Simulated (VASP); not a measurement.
# ErTlS2 (R-3m) in VASP: single point with LDA+U

Aim: the single point of ErTlS2 with LDA+U.

Everything below comes from runs of VASP 6.6.1. Logs are shortened: lines on timing, memory, paths and dates and some standing lists are left out, and cuts for length are marked.

### Step 1. The cell of the first run

The structure is trigonal, space group R-3m (No. 166). Conventional cell: a = 4.014 Å, b = 4.014 Å, c = 21.856 Å, α = 90.00°, β = 90.00°, γ = 120.00°. Tl (site symmetry -3m) has 6 S at 3.19 Å and 6 Tl at 4.01 Å and 6 Er at 4.32 Å within 4.4 Å. Er (site symmetry -3m) has 6 S at 2.74 Å within 3.6 Å. S (site symmetry 3m) has 3 Er at 2.74 Å and 3 Tl at 3.19 Å and 3 S at 3.72 Å within 3.8 Å.

### Step 2. Single point, LDA+U

The input, INCAR:

```
SYSTEM = ErTlS2
ALGO = Normal
EDIFF = 1E-7
ENCUT = 520
GGA = CA
ISIF = 2
ISMEAR = 0
LASPH = .True.
LCHARG = .False.
LDAU = .True.
LDAUJ = 0 0 0
LDAUL = -1 3 -1
LDAUPRINT = 1
LDAUTYPE = 2
LDAUU = 0 4 0
LMAXMIX = 6
LREAL = .False.
LWAVE = .False.
NBANDS = 32
NELM = 150
PREC = Accurate
SIGMA = 0.05
```

The input, KPOINTS:

```
k-points
0
Gamma
  6 6 6
  0 0 0
```

The input, POSCAR:

```
ErTlS2
1.0
    2.0067777400      1.1586136700      7.2853689900
   -2.0067777400      1.1586136700      7.2853689900
    0.0000000000     -2.3172273400      7.2853689900
Tl Er S
1 1 2
Direct
    0.5000000000      0.5000000000      0.5000000000
    0.0000000000      0.0000000000      0.0000000000
    0.2667000000      0.2667000000      0.2667000000
    0.7333000000      0.7333000000      0.7333000000
```

Potentials or basis: VASP PAW PBE potentials, release 64 (Tl_d, Er, S).

Command:

```console
cat potpaw_PBE.64/Tl_d/POTCAR potpaw_PBE.64/Er/POTCAR potpaw_PBE.64/S/POTCAR > POTCAR
mpirun -np 1 vasp_std > vasp.out
```

OUTCAR:

```text
SYSTEM = ErTlS2
   EDIFF = 1E-7
   ENCUT = 520
   GGA = CA
   ISIF = 2
   ISMEAR = 0
   LASPH = .True.
   LREAL = .False.
   NELM = 150
   PREC = Accurate

 ion  position               nearest neighbor table
   1  0.500  0.500  0.500-   3 3.19   3 3.19   4 3.19   4 3.19   3 3.19   4 3.19
   2  0.000  0.000  0.000-   4 2.74   4 2.74   3 2.74   3 2.74   4 2.74   3 2.74
   3  0.267  0.267  0.267-   2 2.74   2 2.74   2 2.74   1 3.19   1 3.19   1 3.19
   4  0.733  0.733  0.733-   2 2.74   2 2.74   2 2.74   1 3.19   1 3.19   1 3.19

  LATTYP: Found a trigonal (rhomboedric) cell.
 ALAT       =     7.6450077733
 COS(alpha) =     0.8621925540

  Lattice vectors:

 A1 = (   2.0067777400,   1.1586136700,   7.2853689900)
 A2 = (  -2.0067777400,   1.1586136700,   7.2853689900)
 A3 = (   0.0000000000,  -2.3172273400,   7.2853689900)

Analysis of symmetry for initial positions (statically):
=====================================================================
 Subroutine PRICEL returns:
 Original cell was already a primitive cell.

 Routine SETGRP: Setting up the symmetry group for a
 trigonal (rhombohedral) supercell.

 Subroutine GETGRP returns: Found 12 space group operations
 (whereof 12 operations were pure point group operations)
 out of a pool of 12 trial point group operations.

The static configuration has the point symmetry D_3d.

Analysis of symmetry for dynamics (positions and initial velocities):
=====================================================================
 Subroutine PRICEL returns:
 Original cell was already a primitive cell.

 Routine SETGRP: Setting up the symmetry group for a
 trigonal (rhombohedral) supercell.

[... 181 lines left out ...]
  o =  0.8837  v =  0.0000  0.0000  0.0000  0.0000  0.0000  0.0000  0.0000  0.0000 -0.0000  0.0853  0.0000  0.0000 -0.9964 -0.0000      0.0000  0.0000  0.0000  0.0000  0.0000  0.0000  0.0000  0.0000  0.0000  0.0000  0.0000  0.0000  0.0000  0.0000
  o =  0.8837  v =  0.0000 -0.0000  0.0853  0.0000  0.0000 -0.9964 -0.0000  0.0000  0.0000  0.0000  0.0000  0.0000  0.0000  0.0000      0.0000  0.0000  0.0000  0.0000  0.0000  0.0000  0.0000  0.0000  0.0000  0.0000  0.0000  0.0000  0.0000  0.0000
  o =  0.9831  v =  0.0000  0.0000  0.0000  0.0000  0.0000  0.0000  0.0000  0.7486  0.0000 -0.0000  0.6630 -0.0000 -0.0000  0.0000      0.0000  0.0000  0.0000  0.0000  0.0000  0.0000  0.0000  0.0000  0.0000  0.0000  0.0000  0.0000  0.0000  0.0000
  o =  0.9831  v =  0.7486  0.0000 -0.0000  0.6630 -0.0000 -0.0000  0.0000  0.0000  0.0000  0.0000  0.0000  0.0000  0.0000  0.0000      0.0000  0.0000  0.0000  0.0000  0.0000  0.0000  0.0000  0.0000  0.0000  0.0000  0.0000  0.0000  0.0000  0.0000
  o =  0.9851  v =  0.0000  0.0853  0.0000  0.0000  0.9964  0.0000 -0.0000  0.0000  0.0000  0.0000  0.0000  0.0000  0.0000  0.0000      0.0000  0.0000  0.0000  0.0000  0.0000  0.0000  0.0000  0.0000  0.0000  0.0000  0.0000  0.0000  0.0000  0.0000
  o =  0.9851  v =  0.0000  0.0000  0.0000  0.0000  0.0000  0.0000  0.0000  0.0000  0.0853  0.0000  0.0000  0.9964  0.0000 -0.0000      0.0000  0.0000  0.0000  0.0000  0.0000  0.0000  0.0000  0.0000  0.0000  0.0000  0.0000  0.0000  0.0000  0.0000
  o =  0.9851  v = -0.0000  0.0000 -0.9964 -0.0000  0.0000 -0.0853 -0.0000  0.0000  0.0000  0.0000  0.0000  0.0000  0.0000  0.0000      0.0000  0.0000  0.0000  0.0000  0.0000  0.0000  0.0000  0.0000  0.0000  0.0000  0.0000  0.0000  0.0000  0.0000
  o =  0.9851  v =  0.0000  0.0000  0.0000  0.0000  0.0000  0.0000  0.0000 -0.0000  0.0000 -0.9964 -0.0000  0.0000 -0.0853 -0.0000      0.0000  0.0000  0.0000  0.0000  0.0000  0.0000  0.0000  0.0000  0.0000  0.0000  0.0000  0.0000  0.0000  0.0000
  o =  0.9871  v =  0.0000  0.0000  0.0000  0.0000  0.0000  0.0000  0.0000  0.0000  0.0000 -0.0000 -0.0000  0.0000 -0.0000  1.0000      0.0000  0.0000  0.0000  0.0000  0.0000  0.0000  0.0000  0.0000  0.0000  0.0000  0.0000  0.0000  0.0000  0.0000
  o =  0.9871  v =  0.0000  0.0000 -0.0000 -0.0000  0.0000 -0.0000  1.0000  0.0000  0.0000  0.0000  0.0000  0.0000  0.0000  0.0000      0.0000  0.0000  0.0000  0.0000  0.0000  0.0000  0.0000  0.0000  0.0000  0.0000  0.0000  0.0000  0.0000  0.0000

 number of electron      47.0000000 magnetization

 Free energy of the ion-electron system (eV)
  ---------------------------------------------------
  ext. energy  EPLUGINS =         0.00000000
  ---------------------------------------------------
  free energy    TOTEN  =       -19.64324217 eV

  energy without entropy =      -19.63936384  energy(sigma->0) =      -19.64130301

 E-fermi :   2.8396     XC(G=0): -10.0630

 val. band max:        2.8343511219   @ k =  -0.3333   0.1667   0.1667
 cond. band min:       2.8626235229   @ k =   0.3333   0.0000   0.0000
 fundamental gap:      0.0282724009
 Fermi energy:         2.8395837057

 k-point     1 :       0.0000    0.0000    0.0000
  band No.  band energies     occupation
      1     -43.6642      2.00000
      2     -18.2748      2.00000
      3     -18.1168      2.00000
      4     -18.1168      2.00000
      5      -9.1063      2.00000
      6      -8.0970      2.00000
[... 829 lines left out ...]
     31       9.4930      0.00000
     32      11.0545      0.00000

 [... further k-points ...]

------------------------ aborting loop because EDIFF is reached ----------------------------------------

  FORCE on cell =-STRESS in cart. coord.  units (eV):
  Direction    XX          YY          ZZ          XY          YZ          ZX
  --------------------------------------------------------------------------------------
  -------------------------------------------------------------------------------------
  Total       -1.6501086     -1.6501086     -2.4370531      0.0000000      0.0000000      0.0000000
  in kB      -26.0125171    -26.0125172    -38.4180083      0.0000000      0.0000000      0.0000000
  external PRESSURE =     -30.1476809 kB  Pullay stress =       0.0000000 kB

 VOLUME and BASIS-vectors are now :
 -----------------------------------------------------------------------------
  energy-cutoff  :      520.00
  volume of cell :      101.63
      direct lattice vectors                 reciprocal lattice vectors
     2.006777740  1.158613670  7.285368990     0.249155644  0.143850078  0.045753802
    -2.006777740  1.158613670  7.285368990    -0.249155644  0.143850078  0.045753802
     0.000000000 -2.317227340  7.285368990     0.000000000 -0.287700156  0.045753802

 POSITION                                       TOTAL-FORCE (eV/Angst)
 -----------------------------------------------------------------------------------
      0.00000      0.00000     10.92805        -0.000000      0.000000     -0.000000
      0.00000      0.00000      0.00000         0.000000      0.000000      0.000000
      0.00000      0.00000      5.82902        -0.000000      0.000000     -0.189294
      0.00000      0.00000     16.02708        -0.000000     -0.000000      0.189294
 -----------------------------------------------------------------------------------
    total drift:                                0.000000      0.000000      0.000000

  FREE ENERGIE OF THE ION-ELECTRON SYSTEM (eV)
  ---------------------------------------------------
  free  energy   TOTEN  =       -19.6432421749 eV

  energy  without entropy=      -19.6393638383  energy(sigma->0) =      -19.64130301
```

Wall time 11 min (1 thread of Intel Xeon 6975P-C (Granite Rapids), shared host); peak memory 0.43 GiB.

Results:

```yaml
Free_energy: -19.6432 eV
Pressure: -3.0 GPa
Largest_force: 0.189 eV/Å
Band_gap_on_the_k_mesh: zero (an odd number of electrons rules out a gap without spin polarisation)
```

Forces in eV/Å, atoms in the order of the input:
```
Tl   0.000  0.000  0.000
Er   0.000  0.000  0.000
S    0.000  0.000 -0.189
S    0.000  0.000  0.189
```

Eigenvalues of the final occupation matrices:
```csv
site,spin,trace,eigenvalues
site 2 f,1,5.73,0.02 0.88 0.88 0.98 0.99 0.99 0.99
site 2 f,2,5.73,0.02 0.88 0.88 0.98 0.99 0.99 0.99
```

Caveat: the cell stands under tension; the PAW data sets were made with another functional, which shifts forces and pressure a little; spin-orbit coupling is left out, which moves the levels of the heavy elements; an odd number of electrons without spin polarisation forces a metal; a magnetic or distorted state may lie lower; the run has no spin polarisation; U without spin polarisation on a metal has little footing.

The gap in the log of VASP goes by the Fermi energy; the results here count the filled bands.